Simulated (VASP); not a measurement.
Consider the following.

```xyz
2
Lattice="0.0000 3.0338 3.0957 3.0338 0.0000 3.0957 3.0338 3.0338 0.0000" Properties=species:S:1:pos:R:3 pbc="T T T"
Cd     6.0675     6.0675     6.1913
Se     1.5169     1.5169     1.5478
```

Calculation: PBE GGA, VASP's PBE PAW potentials (set 64) (plane waves; VASP 6.6.1). Settings: 480 eV cut-off, 8×8×8 Γ-centred mesh, Gaussian smearing of 0.050 eV, potentials Cd Se.

Give the stress tensor in GPa (positive for a compressed cell).

```
2.48  0.00  0.00
0.00  2.48  0.00
0.00  0.00  2.16
```
The pressure is its mean diagonal, 2.37 GPa.

The compound is CdSe in the zinc blende structure, whereas wurtzite is the usual form. This cell was strained or had an atom moved on purpose.
